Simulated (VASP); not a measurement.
Input:

```xyz
14
Lattice="0.0000 5.5084 5.5084 5.5084 0.0000 5.5084 5.5084 5.5084 0.0000" Properties=species:S:1:pos:R:3 pbc="T T T"
Cd     0.0000     0.0000     0.0000
Cd     2.7542     2.7542     2.7542
In     4.1313     6.8856     4.1313
In     6.8856     4.1313     4.1313
In     4.1313     4.1313     6.8856
In     6.8856     6.8856     6.8856
S      6.7775     4.2394     6.7775
S      9.5317     6.9936     6.9936
S      6.7775     6.7775     4.2394
S      6.9936     9.5317     6.9936
S      4.2394     4.2394     4.2394
S      9.5317     9.5317     9.5317
S      4.2394     6.7775     6.7775
S      6.9936     6.9936     9.5317
```

Method: PBE GGA, VASP's PBE PAW potentials (set 64) (plane waves; VASP). Run with LREAL = Auto, 400 eV cut-off, 4×4×4 Γ-centred mesh, tetrahedra with Blöchl corrections, potentials Cd In_d S.

Unless said otherwise, spin-orbit coupling is left out, though it shifts the bands of the heavy elements here.

Q: Tabulate the total density of states (states/eV per cell) against energy (eV; zero at the valence-band maximum or, without a gap, the Fermi level).

A: 
(E (eV), DOS (states/eV)): (-9.96, 0.00); (-9.62, 0.00); (-9.16, 0.00); (-8.82, 0.00); (-8.48, 0.00); (-8.14, 0.00); (-7.69, 0.00); (-7.35, 36.0); (-7.01, 0.00); (-6.67, 0.00); (-6.22, 0.00); (-5.88, 0.00); (-5.54, 0.00); (-5.20, 0.48); (-4.74, 4.17); (-4.40, 5.62); (-4.06, 1.64); (-3.72, 3.39); (-3.27, 5.07); (-2.93, 11.2); (-2.59, 6.81); (-2.25, 11.6); (-1.80, 11.3); (-1.46, 5.94); (-1.12, 9.08); (-0.77, 17.8); (-0.32, 12.5); (0.02, 4.14); (0.36, 0.00); (0.70, 0.00); (1.15, 0.00); (1.49, 0.05); (1.83, 0.16); (2.17, 0.74); (2.63, 4.05); (2.97, 10.5); (3.31, 8.50); (3.65, 2.02); (4.10, 6.82); (4.44, 0.26)
Within 2 eV below the valence-band maximum the largest weight inside VASP's projection spheres is S p.

The compound is CdIn2S4 in the spinel structure. It was relaxed first.
